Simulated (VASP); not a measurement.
# Sr8Hf5Zr3O24 in VASP: single point with PBEsol

Aim: the single point of Sr8Hf5Zr3O24 with PBEsol.

All numbers are computed with VASP 6.6.1; they aren't measurements. Logs are shortened: lines on timing, memory, paths and dates and some standing lists are left out, and cuts for length are marked.

## Step 1: The cell of the first run

The typed cell holds 40 atoms: a = 8.153 Å, b = 8.153 Å, c = 8.153 Å, α = 90.00°, β = 90.00°, γ = 90.00°.

## Step 2: Single point, PBEsol

INCAR

```
SYSTEM = Sr8Hf5Zr3O24
PREC = Accurate ; ENCUT = 520
EDIFF = 1E-7 ; ISMEAR = -1
SIGMA = 0.05 ; LREAL = Auto
LASPH = .True. ; NELM = 100
ALGO = Normal ; ISIF = 2
LWAVE = .False. ; LCHARG = .False.
GGA = PS ; ISYM = 0
NBANDS = 181
```

KPOINTS

```
Automatic mesh
0
Gamma
  1 1 1
  0.25 0.25 0.25
```

POSCAR

```
Sr8Hf5Zr3O24
1.0
    8.1526975757      0.0000000000      0.0000000000
    0.0000000000      8.1526975757      0.0000000000
    0.0000000000      0.0000000000      8.1526975757
Sr Zr Hf O
8 3 5 24
Direct
    0.9991430000      0.9871230000      0.9823040000
    0.9991880000      0.9815240000      0.4879770000
    0.9992250000      0.4815480000      0.9887000000
    0.9992110000      0.4883980000      0.4820050000
    0.5004600000      0.0103200000      0.0179140000
    0.5004930000      0.0171930000      0.5112210000
    0.5005030000      0.5171860000      0.0119510000
    0.5005820000      0.5116070000      0.5176360000
    0.2498470000      0.2493550000      0.2499720000
    0.2498530000      0.2493720000      0.7499630000
    0.2498530000      0.7493650000      0.7499590000
    0.2498520000      0.7493550000      0.2499690000
    0.7498520000      0.2493660000      0.2499640000
    0.7498570000      0.2493720000      0.7499700000
    0.7498470000      0.7493660000      0.2499710000
    0.7498500000      0.7493700000      0.7499730000
    0.2087810000      0.2136310000      0.9998670000
    0.2909800000      0.2850830000      0.5000710000
    0.2888520000      0.7849960000      0.0009410000
    0.2108370000      0.7137130000      0.4989990000
    0.7899290000      0.2157950000      0.9998680000
    0.7098230000      0.2829670000      0.5000770000
    0.7112100000      0.7833440000      0.0001290000
    0.7884770000      0.7153900000      0.4998180000
    0.9989150000      0.2219770000      0.2972250000
    0.9988890000      0.2967680000      0.7211510000
    0.9997100000      0.7943690000      0.2221740000
    0.9988980000      0.7201420000      0.7958390000
    0.5008220000      0.2767450000      0.2027320000
    0.5008440000      0.2019820000      0.7788020000
    0.4999990000      0.7043480000      0.2777690000
    0.5007970000      0.7786070000      0.7040990000
    0.2888040000      0.9986920000      0.2856920000
    0.2089080000      0.9991880000      0.7141090000
    0.2109080000      0.5000170000      0.2142500000
    0.2908130000      0.4995470000      0.7858150000
    0.7114730000      0.9994400000      0.2838110000
    0.7898740000      0.9992280000      0.7162760000
    0.7882640000      0.4992960000      0.2161470000
    0.7098360000      0.4995130000      0.7836710000
```

Potentials or basis: VASP PAW PBE potentials, release 64 (Sr_sv, Zr_sv, Hf_pv, O).

On the command line:

```
$ cat potpaw_PBE.64/Sr_sv/POTCAR potpaw_PBE.64/Zr_sv/POTCAR potpaw_PBE.64/Hf_pv/POTCAR potpaw_PBE.64/O/POTCAR > POTCAR
$ mpirun -np 1 vasp_std > vasp.out
```

OUTCAR:

```text
SYSTEM = Sr8Hf5Zr3O24
   PREC = Accurate
   ENCUT = 520
   EDIFF = 1E-7
   ISMEAR = -1
   LREAL = Auto
   LASPH = .True.
   NELM = 100
   ISIF = 2
   GGA = PS
   ISYM = 0

 ion  position               nearest neighbor table
   1  0.999  0.987  0.982-  27 2.51  17 2.52  21 2.53  28 2.65  38 2.76  34 2.78  23 2.88  19 2.88
                            25 3.20  26 3.30  16 3.39  11 3.39  37 3.40  33 3.42  14 3.51  10 3.51
   2  0.999  0.982  0.488-  25 2.50  34 2.52  38 2.53  27 2.65  24 2.77  20 2.78  37 2.88  33 2.88
                            26 3.20  28 3.29  15 3.39  12 3.39  22 3.41  18 3.43  16 3.50  11 3.51
   3  0.999  0.482  0.989-  28 2.50  35 2.53  39 2.53  26 2.65  21 2.76  17 2.77  40 2.90  36 2.90
                            27 3.18  25 3.29  14 3.39  10 3.40  23 3.40  19 3.42  13 3.50   9 3.51
   4  0.999  0.488  0.482-  26 2.50  20 2.52  24 2.53  25 2.64  39 2.77  35 2.78  22 2.90  18 2.90
                            28 3.18  27 3.27  13 3.39   9 3.40  40 3.41  36 3.43  15 3.50  12 3.50
   5  0.500  0.010  0.018-  30 2.50  19 2.52  23 2.53  29 2.64  37 2.77  33 2.78  21 2.90  17 2.90
                            32 3.18  31 3.27  13 3.39   9 3.40  38 3.41  34 3.43  15 3.50  12 3.50
   6  0.500  0.017  0.511-  32 2.50  33 2.53  37 2.53  30 2.65  22 2.76  18 2.77  38 2.90  34 2.90
                            31 3.18  29 3.29  14 3.39  10 3.40  24 3.40  20 3.42  13 3.50   9 3.51
   7  0.501  0.517  0.012-  29 2.50  36 2.52  40 2.53  31 2.65  23 2.77  19 2.78  39 2.88  35 2.88
                            30 3.20  32 3.29  15 3.39  12 3.39  21 3.41  17 3.43  16 3.50  11 3.51
   8  0.501  0.512  0.518-  31 2.51  18 2.52  22 2.53  32 2.66  40 2.76  36 2.78  24 2.88  20 2.88
                            29 3.20  30 3.30  16 3.39  11 3.39  39 3.40  35 3.42  14 3.51  10 3.51
   9  0.250  0.249  0.250-  17 2.09  18 2.09  35 2.09  33 2.09  25 2.09  29 2.09   5 3.40   4 3.40
[... 37 lines left out ...]
  39  0.788  0.499  0.216-  13 2.08  15 2.08   3 2.53   4 2.77   7 2.88   8 3.40
  40  0.710  0.500  0.784-  16 2.08  14 2.08   7 2.53   8 2.76   3 2.90   4 3.41

IMPORTANT INFORMATION: All symmetrisations will be switched off!
NOSYMM: (Re-)initialisation of all symmetry stuff for point group C_1.

----------------------------------------------------------------------------------------

                                     Primitive cell

  volume of cell :     541.8811

  direct lattice vectors                    reciprocal lattice vectors
     8.152697576  0.000000000  0.000000000     0.122658788  0.000000000  0.000000000
     0.000000000  8.152697576  0.000000000     0.000000000  0.122658788  0.000000000
     0.000000000  0.000000000  8.152697576     0.000000000  0.000000000  0.122658788

  length of vectors
     8.152697576  8.152697576  8.152697576     0.122658788  0.122658788  0.122658788

  position of ions in fractional coordinates (direct lattice)
     0.999143000  0.987123000  0.982304000
     0.999188000  0.981524000  0.487977000
     0.999225000  0.481548000  0.988700000
     0.999211000  0.488398000  0.482005000
     0.500460000  0.010320000  0.017914000
     0.500493000  0.017193000  0.511221000
[... 32 lines left out ...]
     0.788264000  0.499296000  0.216147000
     0.709836000  0.499513000  0.783671000

[... 110 lines left out ...]
   IALGO  =     38    algorithm
   IMIX   =      4    mixing-type and parameters
     AMIX     =   0.40;   BMIX     =  1.00
     AMIX_MAG =   1.60;   BMIX_MAG =  1.00
  volume/ion in A,a.u.               =      13.55        91.42
  Fermi-wavevector in a.u.,A,eV,Ry     =   1.359025  2.568185 25.129260  1.846949
  Thomas-Fermi vector in A             =   2.485808
   LORBIT       =      0    0 simple, 1 ext, 2 COOP (PROOUT), +10 PAW based schemes
   GGA     = PS    functional components
   LHFCALC =     F    Hartree Fock is set to
   AEXX    =    0.0000 exact exchange contribution
   IVDW    =     0    specifies the selected vdW correction
   LEPSILON=     F    determine dielectric tensor
   LRPA    =     F    only Hartree local field effects (RPA)
 non-spin polarized calculation
  energy-cutoff  :      520.00
  volume of cell :      541.88
 maximum number of plane-waves:     14607
 NGX is ok and might be reduce to    64
   NGX = 31   NGY = 31   NGZ = 31

 number of electron     310.0000065 magnetization

 Free energy of the ion-electron system (eV)
  ---------------------------------------------------
  ext. energy  EPLUGINS =         0.00000000
  ---------------------------------------------------
  free energy    TOTEN  =      -356.86452207 eV

  energy without entropy =     -356.86452207  energy(sigma->0) =     -356.86452207

 E-fermi :   3.7703     XC(G=0): -11.1019

 val. band max:        2.4929058580   @ k =   0.2500  -0.2500   0.2500
 cond. band min:       6.9975376316   @ k =   0.2500  -0.2500   0.2500
 fundamental gap:      4.5046317736
 Fermi energy:         3.7703112983

 k-point     1 :       0.2500    0.2500    0.2500
  band No.  band energies     occupation
      1     -44.0607      2.00000
      2     -44.0593      2.00000
      3     -44.0464      2.00000
      4     -29.4877      2.00000
      5     -29.4811      2.00000
      6     -29.4789      2.00000
[... 669 lines left out ...]
    166       8.2905      0.00000
    167       8.3514      0.00000
 [bands above 167 left out]

------------------------ aborting loop because EDIFF is reached ----------------------------------------

  FORCE on cell =-STRESS in cart. coord.  units (eV):
  Direction    XX          YY          ZZ          XY          YZ          ZX
  --------------------------------------------------------------------------------------
  -------------------------------------------------------------------------------------
  Total       -3.1227288     -1.1800626     -1.1848575     -0.0653604      2.1617132     -0.0195656
  in kB       -9.2329579     -3.4890856     -3.5032628     -0.1932509      6.3915276     -0.0578494
  external PRESSURE =      -5.4084354 kB  Pullay stress =       0.0000000 kB

 VOLUME and BASIS-vectors are now :
 -----------------------------------------------------------------------------
  energy-cutoff  :      520.00
  volume of cell :      541.88
      direct lattice vectors                 reciprocal lattice vectors
     8.152697576  0.000000000  0.000000000     0.122658788  0.000000000  0.000000000
     0.000000000  8.152697576  0.000000000     0.000000000  0.122658788  0.000000000
     0.000000000  0.000000000  8.152697576     0.000000000  0.000000000  0.122658788

 POSITION                                       TOTAL-FORCE (eV/Angst)
 -----------------------------------------------------------------------------------
      8.14571      8.04772      8.00843        -0.013349      0.006646     -0.007003
      8.14608      8.00207      3.97833        -0.012343     -0.012971      0.006555
      8.14638      3.92592      8.06057        -0.014376     -0.006503      0.011547
      8.14627      3.98176      3.92964        -0.013589      0.013443     -0.010837
      4.08010      0.08414      0.14605         0.014040     -0.013123      0.010747
      4.08037      0.14017      4.16783         0.014199      0.006022     -0.010940
[... 32 lines left out ...]
      6.42648      4.07061      1.76218        -0.064424      0.002694      0.066000
      5.78708      4.07238      6.38903         0.071353     -0.002424     -0.065173
 -----------------------------------------------------------------------------------
    total drift:                                0.001463      0.008842     -0.001323

  FREE ENERGIE OF THE ION-ELECTRON SYSTEM (eV)
  ---------------------------------------------------
  free  energy   TOTEN  =      -356.8645220746 eV

  energy  without entropy=     -356.8645220745  energy(sigma->0) =     -356.86452207
```

stdout:

```text
POSCAR found type information on POSCAR SrZrHfO
 POSCAR found :  4 types and      40 ions
 scaLAPACK will be used
 -----------------------------------------------------------------------------
|                                                                             |
|                                                                             |
|     You enforced a specific xc type in the INCAR file but a different       |
|     I HOPE YOU KNOW WHAT YOU ARE DOING!                                     |
|                                                                             |
 -----------------------------------------------------------------------------

 LDA part: xc-table for (Slater+PW92), standard interpolation
 POSCAR, INCAR and KPOINTS ok, starting setup
 FFT: planning ... GRIDC
 FFT: planning ... GRID_SOFT
 FFT: planning ... GRID
 WAVECAR not read
 entering main loop
```

Wall time 30 min (1 thread of Intel Xeon 8259CL, shared host); peak memory 0.75 GiB.

What came out:

* Free energy: -356.8645 eV
* Pressure: -0.5 GPa
* Largest force: 0.174 eV/Å
* Band gap on the k mesh: 4.50 eV

Forces on the atoms (eV/Å):
```
Sr  -0.013  0.007 -0.007
Sr  -0.012 -0.013  0.007
Sr  -0.014 -0.007  0.012
Sr  -0.014  0.013 -0.011
Sr   0.014 -0.013  0.011
Sr   0.014  0.006 -0.011
Sr   0.012  0.013 -0.007
Sr   0.013 -0.008  0.007
Zr   0.000 -0.002  0.000
Zr   0.001 -0.004  0.000
Zr  -0.001 -0.002  0.000
Hf   0.000  0.002  0.000
Hf   0.001  0.003  0.001
Hf   0.001  0.002  0.000
Hf   0.001  0.002  0.000
Hf   0.001  0.003  0.000
O    0.015 -0.002  0.009
O   -0.017  0.002 -0.009
O   -0.041 -0.025  0.152
O    0.042  0.023 -0.152
O   -0.071  0.065  0.004
O    0.070 -0.066 -0.004
O    0.065 -0.066 -0.001
O   -0.067  0.066  0.000
O   -0.157  0.012 -0.051
O   -0.156 -0.049  0.013
O    0.000 -0.073  0.029
O   -0.154  0.012 -0.046
O    0.154 -0.015  0.049
O    0.155  0.051 -0.013
O    0.000  0.074 -0.029
O    0.157 -0.014  0.049
O   -0.044 -0.165 -0.025
O    0.016  0.008  0.001
O    0.043  0.167  0.024
O   -0.017 -0.007  0.000
O    0.064 -0.004 -0.067
O   -0.071  0.002  0.065
O   -0.064  0.003  0.066
O    0.071 -0.002 -0.065
```

Stress tensor (GPa, compression positive):
```
-0.92 -0.02 -0.01
-0.02 -0.35  0.64
-0.01  0.64 -0.35
```

Levels at points of the mesh, in eV from the valence-band top:
| k point | band 152 | band 153 | band 154 | band 155 | band 156 | band 157 | band 158 | band 159 |
| --- | --- | --- | --- | --- | --- | --- | --- | --- |
| (0.25, 0.25, 0.25) | -0.11 | -0.01 | -0.01 | 0.00 | 4.54 | 4.67 | 4.68 | 4.85 |

Caveat: the PAW data sets were made with another functional, which shifts forces and pressure a little; spin-orbit coupling is left out, which moves the levels of the heavy elements; a shifted mesh leaves out Γ, where band edges can lie. A k mesh can miss the band edges.
